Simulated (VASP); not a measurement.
Data:

```
Sr12Ti11O36
1.0
    7.89216     0.00000     0.00000
    0.00000     7.89216     0.00000
    0.00000     0.00000    11.83823
Sr Ti O
12 11 36
Direct
  0.00134   0.00064   0.99985
  0.01377   0.01387   0.34019
  0.01352   0.01353   0.65919
  0.00126   0.49964   0.99995
  0.01338   0.48662   0.34012
  0.01326   0.48592   0.65922
  0.49877   0.00063   0.99992
  0.48552   0.01399   0.34008
  0.48571   0.01276   0.65967
  0.49871   0.49972   0.00001
  0.48606   0.48610   0.34013
  0.48582   0.48620   0.65956
  0.25115   0.25509   0.16711
  0.24959   0.24574   0.83271
  0.25055   0.75679   0.16772
  0.24855   0.74819   0.49952
  0.24895   0.74489   0.83159
  0.75184   0.25539   0.16996
  0.74921   0.25070   0.49983
  0.74917   0.24736   0.82945
  0.75066   0.75553   0.16889
  0.74897   0.74934   0.49912
  0.74897   0.74708   0.82956
  0.24947   0.99424   0.15822
  0.99648   0.24730   0.16053
  0.24989   0.25069   0.99963
  0.24855   0.99156   0.50077
  0.98765   0.25104   0.49909
  0.25118   0.24663   0.32001
  0.25055   0.99757   0.83923
  0.99779   0.25191   0.84131
  0.24865   0.25312   0.67974
  0.24929   0.50240   0.16094
  0.99991   0.74576   0.16572
  0.25016   0.74991   0.99988
  0.25024   0.51018   0.49945
  0.00149   0.75056   0.50031
  0.25008   0.75091   0.33150
  0.25042   0.50538   0.84079
  0.00080   0.75292   0.83405
  0.25064   0.74956   0.66875
  0.74894   0.99626   0.16603
  0.50196   0.24741   0.15879
  0.74948   0.24968   0.99992
  0.75226   0.99919   0.50007
  0.51163   0.24868   0.50072
  0.74742   0.24981   0.33049
  0.74993   0.00019   0.83442
  0.50291   0.25202   0.83919
  0.75227   0.24980   0.66978
  0.74909   0.49883   0.16577
  0.49940   0.74561   0.16561
  0.75023   0.74976   0.00011
  0.74884   0.50189   0.50024
  0.49835   0.75357   0.50024
  0.74983   0.74914   0.33418
  0.75010   0.50219   0.83447
  0.49983   0.75279   0.83423
  0.74941   0.74965   0.66633
```

The numbers are results of PBE GGA, VASP's PBE PAW potentials (set 64) (plane waves; VASP), not measurements. Numerical set-up: PREC = Normal, LREAL = Auto, ISYM = 0, EDIFF = 1E-5, 400 eV cut-off, 1×1×1 Γ-centred mesh, Gaussian smearing of 0.050 eV, potentials Sr_sv Ti O. Starting moments (MAGMOM): 59*0.0339. The cell's moment is fixed (NUPDOWN = 2).

The supercell is sampled at Γ alone, which is coarse: total energies, pressure and levels can be off, energies of defects by several tenths of an eV.

The ions are relaxed. Predict the relaxed structure.

```
Sr12Ti11O36
1.0
    7.89216     0.00000     0.00000
    0.00000     7.89216     0.00000
    0.00000     0.00000    11.83823
Sr Ti O
12 11 36
Direct
  0.00298   0.00010   0.99395
  0.01146   0.01405   0.33123
  0.00376   0.99949   0.65129
  0.00057   0.51194   0.99669
  0.01268   0.49144   0.33432
  0.01042   0.48461   0.65071
  0.50539   0.00055   0.99483
  0.48367   0.01799   0.33965
  0.47942   0.00772   0.65651
  0.50686   0.50405   0.98998
  0.48639   0.49075   0.33167
  0.47749   0.48049   0.65109
  0.25362   0.25891   0.15690
  0.23905   0.24325   0.82735
  0.25874   0.75704   0.15758
  0.25026   0.74939   0.48810
  0.24137   0.74446   0.82295
  0.75349   0.25930   0.15801
  0.75132   0.25175   0.48872
  0.74803   0.24274   0.82127
  0.75764   0.76084   0.16103
  0.74232   0.74934   0.48791
  0.74381   0.74421   0.81994
  0.22810   0.99512   0.16445
  0.99086   0.23429   0.16170
  0.28121   0.25680   0.00258
  0.23267   0.99065   0.49506
  0.00239   0.24537   0.48877
  0.25137   0.24815   0.32648
  0.26948   0.00418   0.84415
  0.00574   0.26387   0.86077
  0.23394   0.24757   0.67640
  0.22013   0.49692   0.16936
  0.99063   0.74109   0.18959
  0.23538   0.74483   0.00319
  0.24785   0.51345   0.49776
  0.99828   0.74487   0.50315
  0.26821   0.75095   0.33208
  0.26920   0.50686   0.83578
  0.00570   0.76319   0.83922
  0.24985   0.75884   0.66908
  0.72623   0.99525   0.18551
  0.48915   0.24003   0.18521
  0.72217   0.24083   0.00524
  0.76442   0.99486   0.50081
  0.51986   0.23946   0.50985
  0.75111   0.26346   0.33348
  0.76508   0.00558   0.84225
  0.51129   0.26344   0.82238
  0.78649   0.24508   0.66915
  0.73396   0.49540   0.16644
  0.49297   0.73190   0.16258
  0.76517   0.76002   0.00701
  0.75973   0.49880   0.51562
  0.50028   0.75620   0.51783
  0.72480   0.72879   0.33766
  0.76459   0.50550   0.84495
  0.50750   0.76227   0.84710
  0.75333   0.75552   0.66949
``` The cell ends with 2.00 μB, on the first 30 sites 0.00 0.00 0.00 0.00 0.00 0.00 0.00 0.00 0.00 0.00 0.00 0.00 -0.01 0.02 0.02 0.00 0.02 0.02 -0.04 0.02 0.02 -0.04 0.02 -0.05 -0.05 0.03 0.39 0.49 0.47 -0.05 μB.

How much energy does the relaxation gain?

The energy (σ→0) changes by -34.8 meV/atom, in 107 ionic steps.

The cell is a supercell with a defect, built from SrTiO3 (cubic perovskite, the ideal cubic form; the compound distorts at low or room temperature): vac_Ti.
